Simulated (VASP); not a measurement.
```
CELL_PARAMETERS angstrom
      5.89101     0.00000     0.00000
     -2.94550     5.10176     0.00000
      0.00000     0.00000    24.28747
ATOMIC_POSITIONS crystal
  Na 0.66667 0.33333 0.32671
  Na 0.33333 0.66667 0.37622
  Na 0.00000 0.00000 0.42573
  Na 0.66667 0.33333 0.47524
  Na 0.33333 0.66667 0.52475
  Na 0.00000 0.00000 0.57427
  Na 0.66667 0.33333 0.62378
  Na 0.33333 0.66667 0.67329
```

All values below come from PBEsol GGA, VASP's PBE PAW potentials (set 64) (plane waves; VASP). Settings: PREC = Normal, EDIFF = 1E-5, 400 eV cut-off, 6×6×1 Γ-centred mesh, first-order Methfessel-Paxton smearing of 0.10 eV, potentials Na_pv.

Problem. The ions are relaxed in the fixed cell until every force is below 0.03 eV/Å. What does this cell relax into?

Solution. 
```
CELL_PARAMETERS angstrom
      5.89101     0.00000     0.00000
     -2.94550     5.10176     0.00000
      0.00000     0.00000    24.28747
ATOMIC_POSITIONS crystal
  Na 0.66667 0.33333 0.33280
  Na 0.33333 0.66667 0.38390
  Na 0.00000 0.00000 0.42065
  Na 0.66667 0.33333 0.47306
  Na 0.33333 0.66667 0.52694
  Na 0.00000 0.00000 0.57935
  Na 0.66667 0.33333 0.61610
  Na 0.33333 0.66667 0.66720
```

Problem. How much energy does the relaxation gain?

Solution. The energy (σ→0) changes by -4.8 meV/atom, in 16 ionic steps. It was still falling at the last step, where the largest force was 0.028 eV/Å. Sodium is soft, so forces of this size leave the layer positions only roughly settled, and a tighter threshold could still shift them.

The cell is a thin slab with vacuum, built from Na (bcc): (111) face.
